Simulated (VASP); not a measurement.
Output of a VASP run:

File OSZICAR:
```
       N       E                     dE             d eps       ncg     rms          rms(c)
DAV:   1     0.601378644217E+01    0.60138E+01   -0.43192E+03   464   0.101E+03
DAV:   2    -0.189576212373E+02   -0.24971E+02   -0.23766E+02   776   0.138E+02
DAV:   3    -0.194593932205E+02   -0.50177E+00   -0.50177E+00   512   0.191E+01
DAV:   4    -0.194631444794E+02   -0.37513E-02   -0.37513E-02   752   0.163E+00
DAV:   5    -0.194631469824E+02   -0.25030E-05   -0.25030E-05   544   0.286E-02    0.525E+00
DAV:   6    -0.184802795151E+02    0.98287E+00   -0.39263E+00   496   0.111E+01    0.214E+00
DAV:   7    -0.184251054416E+02    0.55174E-01   -0.15324E-01   640   0.298E+00    0.123E+00
DAV:   8    -0.184124727740E+02    0.12633E-01   -0.99730E-03   472   0.126E+00    0.146E-01
DAV:   9    -0.184124857212E+02   -0.12947E-04   -0.76577E-05   760   0.943E-02    0.114E-01
DAV:  10    -0.184125087078E+02   -0.22987E-04   -0.11286E-04   544   0.725E-02    0.137E-02
DAV:  11    -0.184125037408E+02    0.49670E-05   -0.17101E-05   552   0.252E-02    0.535E-03
DAV:  12    -0.184125033077E+02    0.43310E-06   -0.32468E-06   584   0.123E-02    0.108E-03
DAV:  13    -0.184125033588E+02   -0.51083E-07   -0.24480E-08   384   0.186E-03
   1 F= -.18286960E+02 E0= -.18286960E+02  d E =-.182870E+02
       N       E                     dE             d eps       ncg     rms          rms(c)
DAV:   1    -0.184125843422E+02   -0.81034E-04   -0.17261E-02   544   0.126E+00    0.141E-01
DAV:   2    -0.184120286640E+02    0.55568E-03   -0.22308E-03   480   0.307E-01    0.388E-02
DAV:   3    -0.184120099825E+02    0.18681E-04   -0.15091E-04   600   0.965E-02    0.114E-02
DAV:   4    -0.184120088870E+02    0.10954E-05   -0.45258E-06   528   0.164E-02    0.317E-03
DAV:   5    -0.184120090858E+02   -0.19874E-06   -0.88697E-07   568   0.633E-03    0.127E-03
DAV:   6    -0.184120090999E+02   -0.14108E-07   -0.12311E-08   240   0.125E-03
   2 F= -.18287483E+02 E0= -.18287483E+02  d E =-.522190E-03
       N       E                     dE             d eps       ncg     rms          rms(c)
DAV:   1    -0.184122626575E+02   -0.25357E-03   -0.65050E-04   544   0.244E-01    0.275E-02
DAV:   2    -0.184122409632E+02    0.21694E-04   -0.84944E-05   480   0.598E-02    0.753E-03
DAV:   3    -0.184122397807E+02    0.11825E-05   -0.56939E-06   600   0.187E-02    0.221E-03
DAV:   4    -0.184122393079E+02    0.47281E-06   -0.16417E-07   312   0.319E-03    0.590E-04
DAV:   5    -0.184122392190E+02    0.88815E-07   -0.25815E-08   232   0.119E-03
   3 F= -.18287515E+02 E0= -.18287515E+02  d E =-.554746E-03
```

File OUTCAR:
```
------------------------ aborting loop because EDIFF is reached ----------------------------------------
  FORCE on cell =-STRESS in cart. coord.  units (eV):
  Direction    XX          YY          ZZ          XY          YZ          ZX
  --------------------------------------------------------------------------------------
  Total        0.1255010      0.1255010      0.1255010     -0.0000000     -0.0000000      0.0000000
  in kB       10.0622978     10.0622978     10.0622978     -0.0000000     -0.0000000      0.0000000
  external PRESSURE =       0.0622978 kB  Pullay stress =      10.0000000 kB
  volume of cell :       19.98
      direct lattice vectors                 reciprocal lattice vectors
    -0.000000000  2.153823941  2.153823941    -0.232145251  0.232145251  0.232145251
     2.153823941 -0.000000000  2.153823941     0.232145251 -0.232145251  0.232145251
     2.153823941  2.153823941  0.000000000     0.232145251  0.232145251 -0.232145251
  FREE ENERGIE OF THE ION-ELECTRON SYSTEM (eV)
  ---------------------------------------------------
  free  energy   TOTEN  =       -18.4122392190 eV

  energy  without entropy=      -18.4122392190  energy(sigma->0) =      -18.41223922
  enthalpy is  TOTEN    =       -18.2875152240 eV   P V=        0.1247239951

 reached required accuracy - stopping structural energy minimisation
```
(Selected blocks of OUTCAR.)

**POSCAR**
```
Be2C
1
    0.0000000000     2.1585273664     2.1585273664
    2.1585273664     0.0000000000     2.1585273664
    2.1585273664     2.1585273664    -0.0000000000
Be C
2 1
Direct
  0.2500000000   0.2500000000   0.2500000000
  0.7500000000   0.7500000000   0.7500000000
  0.0000000000   1.0000000000   1.0000000000
```

Question: Write an INCAR and KPOINTS that could have produced this output.

Answer: One answer among several that fit: the input of the run itself, PBEsol GGA, plane waves, VASP's PBE PAW potentials (set 64).

**INCAR**
```
! general
SYSTEM   =  Be2C
PREC     =  Accurate
ENCUT    =  600
LREAL    =  .FALSE.
LASPH    =  .TRUE.

! electronic loop
EDIFF    =  1E-7
NELM     =  100
ALGO     =  Normal

! smearing
ISMEAR   =  0
SIGMA    =  0.05

! functional
GGA      =  PS

! ions
IBRION   =  2
NSW      =  40
ISIF     =  3
EDIFFG   =  -0.01
PSTRESS  =  10

! output
LWAVE    =  .FALSE.
LCHARG   =  .FALSE.
```

### KPOINTS
```
Automatic mesh
0
Gamma
8 8 8
0 0 0
```

POTCAR, in this order: Be C (PBE.64 set). Program: vasp_std.

The compound is Be2C in the antifluorite structure. This run relaxes it under an external pressure of 1 GPa. Symmetry was kept, so distortions that lower it aren't found.
